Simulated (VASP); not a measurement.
From VASP inputs to the unnamed code: BeI2 (distorted 1T (CdI2) bulk)

INCAR

```
EDIFF = 1E-7
LASPH = .TRUE.
GGA = CA
NSW = 0
ENCUT = 520
IBRION = -1
SIGMA = 0.02
LCHARG = .FALSE.
ISIF = 2
LWAVE = .FALSE.
ISMEAR = -1
LREAL = .FALSE.
PREC = Accurate
NELM = 120
NBANDS = 15
```

KPOINTS

```
KPOINTS created by Atomic Simulation Environment
0
Gamma
6 6 4
0 0 0
```

POSCAR

```
Be I
 1.0000000000000000
     3.9754000000000000   -0.0293000000000000    0.0829000000000000
    -2.0131000000000001    3.3774999999999999   -0.1153000000000000
     0.1440000000000000   -0.1481000000000000    6.7808999999999999
 Be  I
   1   2
Cartesian
  0.1684680900000000 -0.0890955500000000  6.7645379700000001
  0.0313666700000001  2.2299866699999997  1.5122372300000000
  2.0936877300000001  0.9648262599999999  5.2570902000000004
```

VASP ran with the recommended LDA PAW datasets (16 valence electrons in the cell).

Task: Write an unnamed-code input for this cell and level of theory.

Result: 

```yaml
crystal:
  lattice:
    - [3.9754, -0.0293, 0.0829]
    - [-2.0131, 3.3775, -0.1153]
    - [0.144, -0.1481, 6.7809]
  atoms:
    - { symbol: Be, position: [0.0151, 0.0175, 0.9977] }
    - { symbol: I, position: [0.3405, 0.6733, 0.2303] }
    - { symbol: I, position: [0.6634, 0.3253, 0.7727] }
kpoints:
  mp_grid: { grid: [6, 6, 4] }
hamiltonian:
  xc: lda
scf:
  occupations: { method: fermi_dirac, width: 0.02 }
  n_extra_bands: 4
output:
  forces: true
  stress: true
  eigenvalues: true
```

Other inputs would serve too.

|  | VASP | unnamed code |
| --- | --- | --- |
| gap between bands v and c on the k mesh | 2.35 eV | 2.36 eV |
| least direct gap on the k mesh | 2.90 eV | 2.91 eV |
| pressure | -4.2 GPa | -4.3 GPa |
| largest force | 0.58 eV/Å | 0.59 eV/Å |

Datasets and cutoffs are each program's own. VASP's cell holds 16 valence electrons and the unnamed code's 36. LDA means the Perdew–Zunger form with relativistic exchange in VASP and the Perdew–Wang form in the unnamed code. The unnamed code's stress includes a Pulay correction; VASP's doesn't.

Run time: the LDA single point behind this (3 atoms in its input) took 65 s on one MPI rank of Intel Xeon Platinum 8488C. The command was `mpirun -np 1 vasp_std`. The host was shared with other jobs.
